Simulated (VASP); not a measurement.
All values below come from r2SCAN meta-GGA, VASP's PBE PAW potentials (set 64) (plane waves; VASP 6.6.1).

The input files of a VASP run:

INCAR:
```
! general
SYSTEM   =  Ti
PREC     =  Accurate
ENCUT    =  480
LREAL    =  .False.
LASPH    =  .True.

! electronic loop
EDIFF    =  1E-7
NELM     =  100
ALGO     =  Normal
LMAXMIX  =  4
LMIXTAU  =  .True.

! smearing
ISMEAR   =  1
SIGMA    =  0.1

! functional
METAGGA  =  R2SCAN

! ions
ISIF     =  2

! output
LWAVE    =  .False.
LCHARG   =  .False.
```

File KPOINTS:
```
kpoints
0
gamma
14 14 8
```

POSCAR:
```
Ti
1
    1.4673342512    -2.5414975327     0.0000000000
    1.4673342512     2.5414975327     0.0000000000
    0.0000000000     0.0000000000     4.6312079152
Ti
2
Direct
  0.3333330000   0.6666670000   0.2500000000
  0.6666670000   0.3333330000   0.7500000000
```

POTCAR, in this order: Ti_sv (PBE.64 set). Program: vasp_std.

Output of the run:

### OUTCAR
```
 ion  position               nearest neighbor table
   1  0.333  0.667  0.250-   2 2.87   2 2.87   2 2.87   2 2.87   2 2.87   2 2.87
   2  0.667  0.333  0.750-   1 2.87   1 2.87   1 2.87   1 2.87   1 2.87   1 2.87
  LATTYP: Found a hexagonal cell.
 ALAT       =     2.9346685526
 C/A-ratio  =     1.5781025462
 Subroutine PRICEL returns:
 Original cell was already a primitive cell.
 Subroutine GETGRP returns: Found 24 space group operations
The static configuration has the point symmetry D_3d.
 The point group associated with its full space group is D_6h.
The dynamic configuration has the point symmetry D_3d.
 Subroutine INISYM returns: Found 24 space group operations
 Subroutine IBZKPT returns following result:
 Found    120 irreducible k-points:

 Following reciprocal coordinates:
            Coordinates               Weight
  0.000000  0.000000  0.000000      1.000000
  0.071429 -0.000000  0.000000      6.000000
  0.142857 -0.000000  0.000000      6.000000
  0.214286 -0.000000  0.000000      6.000000
  0.285714 -0.000000  0.000000      6.000000
  0.357143 -0.000000  0.000000      6.000000
  0.428571 -0.000000  0.000000      6.000000
  0.500000 -0.000000  0.000000      3.000000
  0.071429  0.071429  0.000000      6.000000
  0.142857  0.071429  0.000000     12.000000
  0.214286  0.071429  0.000000     12.000000
  0.285714  0.071429  0.000000     12.000000
  0.357143  0.071429  0.000000     12.000000
  0.428571  0.071429  0.000000     12.000000
  0.142857  0.142857  0.000000      6.000000
  0.214286  0.142857  0.000000     12.000000
  0.285714  0.142857  0.000000     12.000000
  0.357143  0.142857  0.000000     12.000000
  0.428571  0.142857  0.000000      6.000000
  0.214286  0.214286  0.000000      6.000000
  0.285714  0.214286  0.000000     12.000000
  0.357143  0.214286  0.000000     12.000000
...
```

File OSZICAR:
```
       N       E                     dE             d eps       ncg     rms          rms(c)
DAV:   1     0.237381062599E+03    0.23738E+03   -0.13548E+04  3848   0.184E+03
DAV:   2    -0.342078260211E+01   -0.24080E+03   -0.23944E+03  3928   0.498E+02
DAV:   3    -0.331821155407E+02   -0.29761E+02   -0.29537E+02  7632   0.141E+02
DAV:   4    -0.345080479197E+02   -0.13259E+01   -0.13257E+01  3936   0.318E+01
DAV:   5    -0.345831844250E+02   -0.75137E-01   -0.75136E-01  6360   0.533E+00    0.145E+01
DAV:   6    -0.271813004582E+02    0.74019E+01   -0.20900E+01  4800   0.611E+01    0.196E+00
DAV:   7    -0.246194434699E+02    0.25619E+01   -0.30656E+00  6328   0.141E+01    0.246E+00
DAV:   8    -0.254357184532E+02   -0.81627E+00   -0.60621E-01  5136   0.507E+00    0.192E+00
DAV:   9    -0.259751372347E+02   -0.53942E+00   -0.73680E-01  3840   0.113E+01    0.190E+00
DAV:  10    -0.259000050396E+02    0.75132E-01   -0.27427E-01  4432   0.596E+00    0.372E-01
DAV:  11    -0.259050227847E+02   -0.50177E-02   -0.13403E-02  5376   0.988E-01    0.254E-01
DAV:  12    -0.258978100260E+02    0.72128E-02   -0.18246E-02  5040   0.122E+00    0.999E-02
DAV:  13    -0.258998514223E+02   -0.20414E-02   -0.23766E-03  4656   0.523E-01    0.395E-02
DAV:  14    -0.258997510229E+02    0.10040E-03   -0.59430E-04  5088   0.233E-01    0.115E-02
DAV:  15    -0.258996534538E+02    0.97569E-04   -0.97368E-05  4664   0.122E-01    0.720E-03
DAV:  16    -0.258997197618E+02   -0.66308E-04   -0.25042E-05  4168   0.617E-02    0.783E-03
DAV:  17    -0.258997161614E+02    0.36004E-05   -0.24347E-06  5216   0.145E-02    0.458E-03
DAV:  18    -0.258997274393E+02   -0.11278E-04   -0.53311E-06  4464   0.252E-02    0.218E-03
DAV:  19    -0.258997285419E+02   -0.11027E-05   -0.73718E-07  4656   0.609E-03    0.196E-03
DAV:  20    -0.258997267970E+02    0.17449E-05   -0.18124E-07  3056   0.457E-03    0.134E-03
DAV:  21    -0.258997269629E+02   -0.16589E-06   -0.30922E-08  2152   0.233E-03    0.111E-03
DAV:  22    -0.258997270687E+02   -0.10583E-06   -0.54758E-08  2168   0.248E-03    0.768E-04
DAV:  23    -0.258997273323E+02   -0.26356E-06   -0.14604E-08  2080   0.124E-03    0.552E-04
DAV:  24    -0.258997273146E+02    0.17718E-07   -0.62605E-09  2088   0.718E-04
   1 F= -.25899727E+02 E0= -.25900108E+02  d E =0.114322E-02
```

**OUTCAR**
```
------------------------ aborting loop because EDIFF is reached ----------------------------------------
  FORCE on cell =-STRESS in cart. coord.  units (eV):
  Direction    XX          YY          ZZ          XY          YZ          ZX
  --------------------------------------------------------------------------------------
  Total        0.0741008      0.0741008      0.0670176      0.0000000      0.0000000      0.0000000
  in kB        3.4370847      3.4370848      3.1085399      0.0000000      0.0000000      0.0000000
  external PRESSURE =       3.3275698 kB  Pullay stress =       0.0000000 kB
  volume of cell :       34.54
      direct lattice vectors                 reciprocal lattice vectors
     1.467334251 -2.541497533  0.000000000     0.340753989 -0.196734403  0.000000000
     1.467334251  2.541497533  0.000000000     0.340753989  0.196734403  0.000000000
     0.000000000  0.000000000  4.631207915     0.000000000  0.000000000  0.215926389
 POSITION                                       TOTAL-FORCE (eV/Angst)
 -----------------------------------------------------------------------------------
      1.46733      0.84717      1.15780        -0.000000      0.000000      0.000000
      1.46733     -0.84717      3.47341         0.000000     -0.000000      0.000000
 -----------------------------------------------------------------------------------
    total drift:                                0.000184      0.001061     -0.000018
  FREE ENERGIE OF THE ION-ELECTRON SYSTEM (eV)
  ---------------------------------------------------
  free  energy   TOTEN  =       -25.8997273146 eV

  energy  without entropy=      -25.9008705375  energy(sigma->0) =      -25.90010839
```
(Selected blocks of OUTCAR.)

The crystal is Ti in the hcp structure. Its cell was relaxed first with PBE, not with r2SCAN, so some pressure remains here.
